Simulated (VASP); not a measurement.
VASP runs on K2S (antifluorite) share one base input (PBE GGA, plane waves, VASP's PBE PAW potentials (set 64)) and change the settings named in each case.

### INCAR
```
! general
SYSTEM  =  K2S
PREC    =  Accurate
ENCUT   =  400
LREAL   =  .FALSE.
LASPH   =  .TRUE.

! electronic loop
EDIFF   =  1E-6
NELM    =  100
ALGO    =  Normal

! smearing
ISMEAR  =  0
SIGMA   =  0.05

! functional
GGA     =  PE

! ions
ISIF    =  2

! output
LWAVE   =  .FALSE.
LCHARG  =  .FALSE.
```

POSCAR:
```
K2S
1
    0.0000000000     3.7076180000     3.6065680000
    3.6717560000     0.0000000000     3.6065680000
    3.6717560000     3.7076180000     0.0000000000
K S
2 1
Direct
  0.2500000000   0.2500000000   0.2500000000
  0.7500000000   0.7500000000   0.7500000000
 -0.0073920000   0.0073920000   0.0073920000
```

KPOINTS:
```
Automatic mesh
0
Gamma
5 5 5
0 0 0
```

POTCAR, in this order: K_sv S (PBE.64 set). Program: vasp_std.

```json
[
 {"change": "base run", "E(σ→0) (eV/atom)": "-3.1306", "pressure (GPa)": "1.24", "plane waves": "1809"},
 {"change": "ENCUT = 225", "E(σ→0) (eV/atom)": "-3.1266", "pressure (GPa)": "0.31", "plane waves": "765"},
 {"change": "ENCUT = 350", "E(σ→0) (eV/atom)": "-3.1305", "pressure (GPa)": "1.17", "plane waves": "1468"},
 {"change": "ENCUT = 425", "E(σ→0) (eV/atom)": "-3.1306", "pressure (GPa)": "1.24", "plane waves": "1976"},
 {"change": "ENCUT = 550", "E(σ→0) (eV/atom)": "-3.1307", "pressure (GPa)": "1.23", "plane waves": "2896"},
 {"change": "ENCUT = 575", "E(σ→0) (eV/atom)": "-3.1308", "pressure (GPa)": "1.24", "plane waves": "3088"},
 {"change": "ENCUT = 700", "E(σ→0) (eV/atom)": "-3.1308", "pressure (GPa)": "1.25", "plane waves": "4142"},
 {"change": "ENCUT = 750", "E(σ→0) (eV/atom)": "-3.1308", "pressure (GPa)": "1.25", "plane waves": "4601"}
]
```

Left out are runs that ran out of time, are held back, or changed the cell or the kind of run, fixed moments of cells without a moment, rows past the twelfth, gaps on odd meshes, pressures of charged cells and columns that move by less than the noise.

The compound is K2S in the antifluorite structure. The cell was not relaxed at this level, it is distorted from the ideal structure.
